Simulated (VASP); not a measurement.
## A VASP 6.6.1 relaxation on Zn₂C

INCAR

```
NSW = 30
NELM = 57
EDIFF = 1E-7
PREC = Accurate
EDIFFG = -5E-3
SIGMA = 0.02
BMIX = 0.0001
LCHARG = .FALSE.
LREAL = .FALSE.
LWAVE = .FALSE.
ENCUT = 600
AMIX = 1.5
NBANDS = 21
IMIX = 1
ISMEAR = -1
GGA = CA
IBRION = 2
LASPH = .TRUE.
ISIF = 3
```

KPOINTS

```
KPOINTS created by Atomic Simulation Environment
0
Gamma
8 8 8
0 0 0
```

POSCAR

```
C  Zn
 1.0000000000000000
     0.0000000000000000    2.6042746626909450    2.6042746626909450
     2.6042746626909450    0.0000000000000000    2.6042746626909450
     2.6042746626909450    2.6042746626909450   -0.0000000000000000
 C   Zn
   1   2
Cartesian
 -0.0000000000000000 -0.0000000000000000 -0.0000000000000000
  1.3021373313454725  1.3021373313454725  1.3021373313454725
  3.9064119940364175  3.9064119940364175  3.9064119940364175
```

The recommended LDA PAW datasets give the neutral cell 28 valence electrons.

Command

```
mpirun -np 1 vasp_std
```

OSZICAR

```
N       E                     dE             d eps       ncg     rms          rms(c)
DAV:   1     0.151951276700E+03    0.15195E+03   -0.15502E+04  1250   0.227E+03
DAV:   2    -0.241293839976E+01   -0.15436E+03   -0.14774E+03  1228   0.351E+02
DAV:   3    -0.134216359031E+02   -0.11009E+02   -0.10814E+02  1398   0.930E+01
DAV:   4    -0.136307829776E+02   -0.20915E+00   -0.20881E+00  1278   0.121E+01
DAV:   5    -0.136322664683E+02   -0.14835E-02   -0.14834E-02  1408   0.974E-01    0.939E+00
DAV:   6    -0.347381592794E+02   -0.21106E+02   -0.83870E+01  1732   0.219E+02    0.218E+01
DAV:   7    -0.262747473081E+03   -0.22801E+03   -0.13303E+03  2022   0.328E+02    0.129E+02
DAV:   8    -0.399359050425E+04   -0.37308E+04   -0.35034E+04  1390   0.444E+03    0.351E+02
DAV:   9    -0.591594795762E+04   -0.19224E+04   -0.49124E+04  1828   0.999E+02    0.513E+02
DAV:  10    -0.112445302021E+05   -0.53286E+04   -0.11009E+05  1868   0.202E+03    0.891E+02
...
DAV:  49    -0.154300984295E+05    0.80869E+03   -0.11635E+05  1972   0.138E+03    0.154E+03
DAV:  50    -0.162409254996E+05   -0.81083E+03   -0.13707E+05  1940   0.228E+03    0.154E+03
DAV:  51    -0.154226080372E+05    0.81832E+03   -0.11607E+05  1972   0.138E+03    0.153E+03
DAV:  52    -0.162559533081E+05   -0.83335E+03   -0.14013E+05  2028   0.219E+03    0.154E+03
DAV:  53    -0.154167165425E+05    0.83924E+03   -0.11619E+05  1972   0.137E+03    0.155E+03
DAV:  54    -0.161649479902E+05   -0.74823E+03   -0.13675E+05  1908   0.234E+03    0.153E+03
DAV:  55    -0.153855376501E+05    0.77941E+03   -0.11587E+05  1964   0.139E+03    0.152E+03
DAV:  56    -0.162864345243E+05   -0.90090E+03   -0.13892E+05  1980   0.222E+03    0.155E+03
DAV:  57    -0.154769771544E+05    0.80946E+03   -0.11648E+05  1972   0.137E+03
   1 F= -.15476977E+05 E0= -.15476977E+05  d E =-.154770E+05
```

Standard output (part)

```
POSCAR found type information on POSCAR C Zn
 POSCAR found :  2 types and       3 ions
 LDA part: xc-table for (Slater(with rela. corr.)+CA(PZ))
 , standard interpolation
 POSCAR, INCAR and KPOINTS ok, starting setup
 WAVECAR not read
 entering main loop
|     The electronic self-consistency was not achieved in the given           |
|     number of steps (NELM). The forces and other quantities evaluated       |
|     might not be reliable so examine the results carefully. If you find     |
|     spurious results, we suggest increasing NELM, if you were close to      |
|     convergence or switching to a different ALGO or adjusting the           |
|     density mixing parameters otherwise.                                    |
 curvature:   0.00 expect dE= 0.000E+00 dE for cont linesearch  0.000E+00
 search vector abs. value=  0.877E+03
 bond charge predicted
|     EEEEEEE  RRRRRR   RRRRRR   OOOOOOO  RRRRRR      ###     ###     ###     |
|     E        R     R  R     R  O     O  R     R     ###     ###     ###     |
|     E        R     R  R     R  O     O  R     R     ###     ###     ###     |
|     EEEEE    RRRRRR   RRRRRR   O     O  RRRRRR       #       #       #      |
|     E        R    R   R    R   O     O  R    R      ###     ###     ###     |
|     EEEEEEE  R     R  R     R  OOOOOOO  R     R     ###     ###     ###     |
|     Orbital orthonormalization failed in the inversion of matrix            |
...
```

VASP stopped with an error.

Q: Why shouldn't this run be trusted?

A: Mixing far too strong. VASP stopped with an error.

Run time: the VASP run behind this (3 atoms in its input) lasted 3 min of wall time on one MPI rank of Intel Xeon Platinum 8488C. The host was shared with other jobs, which can slow a run.
